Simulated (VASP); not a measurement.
Given:

```yaml
crystal:
  lattice:
    - [3.37923, 0.00000, 0.00000]
    - [0.00000, 4.42679, 0.00000]
    - [0.00000, 0.00000, 5.39979]
  atoms:
    - { symbol: Fe, position: [0.00000, 0.00000, 0.00000] }
    - { symbol: Fe, position: [0.50000, 0.50000, 0.50000] }
    - { symbol: S, position: [0.00000, 0.19997, 0.37847] }
    - { symbol: S, position: [0.50000, 0.69997, 0.12153] }
    - { symbol: S, position: [0.50000, 0.30003, 0.87847] }
    - { symbol: S, position: [0.00000, 0.80003, 0.62153] }
```

All values below come from r2SCAN meta-GGA, VASP's PBE PAW potentials (set 64) (plane waves; VASP). Numerical set-up: 400 eV cut-off, 7×6×5 Γ-centred mesh, tetrahedra with Blöchl corrections, potentials Fe S.

The cores are frozen, which limits the accuracy of field gradients.

Task: Give the principal components of the electric field gradient (V/Å²) and the asymmetry η at each nucleus.

Result: 
```json
[
 {"atom": "Fe1", "Vxx": "28.2", "Vyy": "3.9", "Vzz": "-32.1", "η": "0.76"},
 {"atom": "Fe2", "Vxx": "28.2", "Vyy": "3.9", "Vzz": "-32.1", "η": "0.76"},
 {"atom": "S3", "Vxx": "-96.6", "Vyy": "-64.6", "Vzz": "161.2", "η": "0.20"},
 {"atom": "S4", "Vxx": "-96.6", "Vyy": "-64.6", "Vzz": "161.2", "η": "0.20"},
 {"atom": "S5", "Vxx": "-96.6", "Vyy": "-64.6", "Vzz": "161.2", "η": "0.20"},
 {"atom": "S6", "Vxx": "-96.6", "Vyy": "-64.6", "Vzz": "161.2", "η": "0.20"}
]
```

The compound is FeS2 in the marcasite structure. It was relaxed first. The run is not spin-polarised, so no magnetic state was tried.
